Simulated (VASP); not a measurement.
Output of a VASP run:

**OSZICAR**
```
       N       E                     dE             d eps       ncg     rms          rms(c)
DAV:   1     0.156704571589E+03    0.15670E+03   -0.89841E+03  2688   0.106E+03
DAV:   2    -0.114771882472E+02   -0.16818E+03   -0.16629E+03  3144   0.317E+02
DAV:   3    -0.241965134045E+02   -0.12719E+02   -0.12346E+02  3704   0.865E+01
DAV:   4    -0.245348393246E+02   -0.33833E+00   -0.33825E+00  3744   0.143E+01
DAV:   5    -0.245443127017E+02   -0.94734E-02   -0.94731E-02  4032   0.197E+00    0.158E+01
DAV:   6    -0.220388071674E+02    0.25055E+01   -0.35474E+01  3624   0.512E+01    0.105E+01
DAV:   7    -0.213511522870E+02    0.68765E+00   -0.16109E+01  3904   0.296E+01    0.576E+00
DAV:   8    -0.211649581182E+02    0.18619E+00   -0.31531E+00  3408   0.146E+01    0.251E+00
DAV:   9    -0.211143427808E+02    0.50615E-01   -0.40364E-01  3448   0.534E+00    0.542E-01
DAV:  10    -0.211143986222E+02   -0.55841E-04   -0.12327E-02  2976   0.984E-01    0.279E-01
DAV:  11    -0.211153970204E+02   -0.99840E-03   -0.85693E-03  4088   0.663E-01    0.249E-01
DAV:  12    -0.211144144737E+02    0.98255E-03   -0.53224E-03  3952   0.527E-01    0.508E-02
DAV:  13    -0.211144333506E+02   -0.18877E-04   -0.66583E-05  2976   0.632E-02    0.256E-02
DAV:  14    -0.211144238139E+02    0.95367E-05   -0.61161E-05  4312   0.537E-02    0.672E-03
DAV:  15    -0.211144221221E+02    0.16918E-05   -0.15435E-06  2008   0.949E-03    0.453E-03
DAV:  16    -0.211144221402E+02   -0.18117E-07   -0.33194E-07  2064   0.378E-03
   1 F= -.21114422E+02 E0= -.21105094E+02  d E =-.186558E-01
```

**OUTCAR**
```
------------------------ aborting loop because EDIFF is reached ----------------------------------------
  FORCE on cell =-STRESS in cart. coord.  units (eV):
  Direction    XX          YY          ZZ          XY          YZ          ZX
  --------------------------------------------------------------------------------------
  Total        0.7292018      0.7292019      1.1981019     -0.0000000      0.0000000     -0.0000000
  in kB       21.6652517     21.6652546     35.5967030     -0.0000000      0.0000000     -0.0000000
  external PRESSURE =      26.3090698 kB  Pullay stress =       0.0000000 kB
  volume of cell :       53.93
      direct lattice vectors                 reciprocal lattice vectors
     1.669877000 -2.892312000  0.000000000     0.299423251 -0.172872083  0.000000000
     1.669877000  2.892312000  0.000000000     0.299423251  0.172872083  0.000000000
     0.000000000  0.000000000  5.582580000     0.000000000  0.000000000  0.179128647
  FREE ENERGIE OF THE ION-ELECTRON SYSTEM (eV)
  ---------------------------------------------------
  free  energy   TOTEN  =       -21.1144221402 eV

  energy  without entropy=      -21.0957663824  energy(sigma->0) =      -21.10509426
```
(Selected blocks of OUTCAR.)

File POSCAR:
```
TiS2
1
    1.6698770000    -2.8923120000     0.0000000000
    1.6698770000     2.8923120000     0.0000000000
    0.0000000000     0.0000000000     5.5825800000
Ti S
1 2
Direct
  0.0000000000   0.0000000000   0.0000000000
  0.3333330000   0.6666670000   0.2500000000
  0.6666670000   0.3333330000   0.7500000000
```

Task: Reconstruct the remaining input files.

Result: Several could match; the one computed here: the input of the run itself, PBEsol GGA, plane waves, VASP's PBE PAW potentials (set 64).

File KPOINTS:
```
Automatic mesh
0
Gamma
11 11 6
0 0 0
```

### INCAR
```
SYSTEM = TiS2
PREC = Accurate; ENCUT = 300; LREAL = F
LASPH = T
EDIFF = 1E-6; NELM = 100; ALGO = Normal
LMAXMIX = 4
ISMEAR = -1; SIGMA = 0.1
GGA = PS
ISIF = 2
LWAVE = F; LCHARG = F
```

POTCAR, in this order: Ti_sv S (PBE.64 set). Program: vasp_std.

At this cut-off the stress carries a Pulay error, which pulls relaxed volumes low.

The structure is a typed TiS2 crystal. The cell was not relaxed at this level. The run is one of a series of settings (GGA = PS against the base run), some of them coarse on purpose.
